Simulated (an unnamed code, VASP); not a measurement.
# Cross-check of WS2 between VASP and the unnamed code, part 3 of 3

Aim: how closely do two programs agree when they are given the same cell, functional and k mesh? The cell is taken from a series of runs on this material, whose earlier steps may have relaxed, scaled, displaced or heated it; both programs get it as it stands.

VASP 6.6.1 and the unnamed code.

So far: The starting structure; the unnamed code: zone-centre phonons, PBEsol, pair 1; VASP: zone-centre phonons, PBEsol, pair 1; Differences.

### Step 5. VASP: zone-centre phonons, PBEsol, pair 2

Level of this step: PBEsol, no spin polarisation; plane waves and PAW (W, S) (VASP).

Second derivatives magnify differences that forces hide, and they need a tight electronic threshold.

The input, INCAR:

```
SYSTEM = WS2
PREC = Accurate
ENCUT = 600
EDIFF = 1E-08
NELM = 120
ISMEAR = 1
SIGMA = 0.2
LREAL = .FALSE.
ALGO = Normal
GGA = PS
NBANDS = 15
LASPH = .TRUE.
LORBIT = 11
LWAVE = .FALSE.
LCHARG = .FALSE.
ISIF = 2
IBRION = 8
GGA_COMPAT = .FALSE.
NELMDL = -8
KPAR = 2
```

The input, POSCAR:

```
WS2
1.0
    3.2701149718      0.0000000000      0.0000000000
   -1.6350574859      2.8320026389      0.0000000000
    0.0000000000      0.0000000000     29.5040000000
W S
1 2
Direct
    0.0000000000      0.0000000000      0.3389370933
    0.3333333333      0.6666666667      0.3904699160
    0.6666666667      0.3333333333      0.2874042706
```

The input, KPOINTS:

```
Automatic mesh
0
Gamma
15 15 1
0 0 0
```

Potentials, in the order of the species: W and S (PBE family, release 64).

Run with:

```
$ mpirun -np 2 vasp_std
```

Numbers of over 12 decimals in the logs are rounded to 6 here.

What it wrote:

```text
[banner, memory and clock lines left out]
running    2 mpi-ranks, on    1 nodes
[...]
[... a notice as in an earlier step ...]

 LDA part: xc-table for (Slater+PW92), standard interpolation
 POSCAR, INCAR and KPOINTS ok, starting setup
[...]
entering main loop
       N       E                     dE             d eps       ncg     rms          rms(c)
DAV:   1     0.143456710884E+03    0.14346E+03   -0.60435E+03   810   0.942E+02
DAV:   2    -0.591979402417E+01   -0.14938E+03   -0.14007E+03  1443   0.162E+02
DAV:   3    -0.254164965865E+02   -0.19497E+02   -0.19259E+02  1125   0.745E+01
DAV:   4    -0.258629976747E+02   -0.44650E+00   -0.44095E+00  1084   0.140E+01
[...]
DAV:  27    -0.243085050601E+02   -0.31427E-06   -0.31301E-09   891   0.188E-04    0.116E-04
DAV:  28    -0.243085051417E+02   -0.81571E-07    0.30663E-10   846   0.109E-04    0.777E-05
DAV:  29    -0.243085051452E+02   -0.34565E-08    0.88777E-10   804   0.315E-05
   1 F= -.24308505E+02 E0= -.24309960E+02  d E =0.436572E-02
[...]
RMM:  10    -0.952547288270E-01    0.41971E-06   -0.13461E-08  6064   0.788E-05    0.173E-05
RMM:  11    -0.952547948758E-01   -0.66049E-07   -0.27702E-08  6505   0.338E-05    0.453E-06
RMM:  12    -0.952547854494E-01    0.94264E-08    0.21536E-08  6257   0.250E-05    0.180E-06
 first order change of Fermi-energy   0.18019E-03
 force on displaced ion       2 direction 1 :  -6.659  -0.004  -0.003
 Linear response progress:
  Degree of freedom:   4/  4
       N       E                     dE             d eps       ncg     rms          rms(c)
RMM:   1    -0.156537155791E+00   -0.15654E+00    0.18580E-02  1930   0.215E+00
RMM:   2    -0.153638987978E+00    0.28982E-02   -0.34761E-03  1320   0.435E-01    0.328E-01
RMM:   3    -0.153656202529E+00   -0.17215E-04   -0.42261E-04  1363   0.123E-01    0.232E-01
RMM:   4    -0.153851447504E+00   -0.19524E-03   -0.30843E-04  1359   0.830E-02    0.574E-02
[...]
RMM:  14    -0.153799465140E+00   -0.12795E-06    0.23423E-09  1576   0.461E-05    0.856E-06
RMM:  15    -0.153799577498E+00   -0.11236E-06   -0.20688E-09  1551   0.335E-05    0.554E-06
RMM:  16    -0.153799585580E+00   -0.80812E-08    0.59043E-08  1542   0.252E-05    0.225E-06
 first order change of Fermi-energy  -0.89101E-01
 force on displaced ion       2 direction 3 :  -0.000   0.000 -14.119
 Linear response finished
```

From OUTCAR (step 5):

```text
  Total       -2.1927534     -2.1927534     -0.0782970     -0.0000000      0.0000000     -0.0000000
  in kB      -12.8576853    -12.8576853     -0.4591113     -0.0000000      0.0000000     -0.0000000
  external PRESSURE =      -8.7248273 kB  Pullay stress =       0.0000000 kB

 POSITION                                       TOTAL-FORCE (eV/Angst)
 -----------------------------------------------------------------------------------
      0.00000      0.00000     10.00000        -0.000000      0.000000     -0.000000
     -0.00000      1.88800     11.52042         0.000000     -0.000000     -0.023246
      1.63506      0.94400      8.47958        -0.000000      0.000000      0.023246
 -----------------------------------------------------------------------------------
    total drift:                                0.000000     -0.000000     -0.000011

[... 1 part as in an earlier step ...]

[... 1 further part left out ...]
```

### Step 6. The unnamed code: zone-centre phonons, PBEsol, pair 2

The same cell, functional, mesh and smearing now go to the unnamed code, which takes its cutoff from its data sets.

The cell is taken from a series of runs on this material, whose earlier steps may have relaxed, scaled, displaced or heated it; both programs get it as it stands.

The input, input.yaml:

```yaml
crystal:
  lattice:
    - [3.2701149718, 0.0, 0.0]
    - [-1.6350574859, 2.8320026389, 0.0]
    - [0.0, 0.0, 29.504]
  atoms:
    - { symbol: W, position: [0.0, 0.0, 0.3389370933] }
    - { symbol: S, position: [0.3333333333, 0.6666666667, 0.390469916] }
    - { symbol: S, position: [0.6666666667, 0.3333333333, 0.2874042706] }
  periodic: [true, true, false]
kpoints:
  mp_grid: { grid: [15, 15, 1] }
hamiltonian:
  xc: pbesol
  pseudopotentials: { kind: paw, paw: { folder: soft_1 }, xc_functional: pbe }
scf:
  occupations: { method: methfessel_paxton, width: 0.2 }
output:
  eigenvalues: true
phonons:
  method: dfpt
```

Run with:

```
$ dft run input.yaml --threads 4 --pin off --max-ram 16384MiB --backend cpu --events-out ev --progress --plain --runs-dir out
```

What it wrote:

```text
[...]
Crystal: 3 atoms, lattice volume = 273.236 Å³
Basis set: ecut = 420 eV, 5439 PW (Γ), exchange–correlation on 48×48×400 points (8 copies of the dense FFT grid, shifted against one another)
Bands: 17, of which v1, the nominal top of the filled ones, is band 13 counted from 1 (12 counted from 0)
Symmetry: 12 space group operations
[...]
k-point 2: bands = [... 9 lower, -7.7332, -7.3657, -6.8785, -5.8243, -4.6906, -4.6634, -2.1594, -1.5572]
  k-point 63: bands = [... 9 lower, -9.4471, -9.1707, -7.9839, -5.2152, -4.5488, -3.2374, -2.3468, -0.3798]
[...]
ASR residual: 1.554e-4 → 0.000e0 eV/Å²; symmetrization residual: 8.119e-6 eV/Å²
[...]
ASR residual per site (eV/Å²): 1.55e-4 2.13e-5 1.46e-5
  Γ frequencies (cm⁻¹): 0.00 0.00 0.00 223.35 223.35 273.42 273.42 366.48 368.86
[...]
[key lines of the parts left out:]
SCF converged after 10 iterations
Free energy (F): -12029.080188 eV
Fermi energy:    -4.920245 eV
```

The job ended after 64 s (4 threads of Arm Neoverse V1, shared host; peak memory 1.3 GiB).

### Step 7. Differences

What differs besides the data sets and the points named for the pairs above, as far as they apply: the data sets hold 26 valence electrons in the unnamed code (on its PAW soft_1 files) and 18 in VASP. Total energies have different zeros and are not compared.

Zone-centre modes by rising frequency (cm⁻¹; imaginary ones negative):

```
program                                                       modes
 unnamed    0.0, 0.0, 0.0, 223.3, 223.3, 273.4, 273.4, 366.5, 368.9
   VASP  -0.1, -0.1, -0.1, 223.9, 223.9, 275.3, 275.3, 370.9, 370.9
```

The two lists differ in the order or number of single and degenerate modes, so they aren't paired one by one; the r.m.s. figure in the results sets the two lists side by side in order. Where the cell holds vacuum, a pressure given here is an average over it and none of the material.

### Step 8. What came out

| Item | Value |
| --- | --- |
| r.m.s. difference of the optical zone-centre modes, each program's sorted by frequency (zone-centre phonons, PBEsol, pair 1) | 2.4 cm⁻¹ |
| difference in optical mode 5 (zone-centre phonons, PBEsol, pair 1) | -1.2 % |
| r.m.s. difference of the optical zone-centre modes, each program's sorted by frequency (zone-centre phonons, PBEsol, pair 2) | 2.3 cm⁻¹ |

In words: The r.m.s. difference of the optical zone-centre modes, each program's sorted by frequency is 2.4 cm⁻¹ (zone-centre phonons, PBEsol, pair 1). The data sets hold unlike numbers of valence electrons (26 in the unnamed code and 18 in VASP), so part of the differences may come from the potentials. Among the rows given in per cent, the largest difference of the zone-centre phonons, PBEsol, pair 1 pair is in optical mode 5, -1.2 %. Such differences can come from data sets, numerical settings and the points named under the comparisons, not from the functional's error against experiment.

[Lines on the potential files, build, host, timing and source positions are cut from VASP's logs without a mark.]

[Logs are printed without paths, hosts, clocks, repeated set-up lines and the standing remarks that a program may print on its own settings, such as how far it seeks lower states.]

[Hosts, paths, dates, database ids (printed as entryN), source tags and the programs' standing remarks are cut or masked in the printed files.]

[VASP runs that did not converge can be left out without a line of their own.]
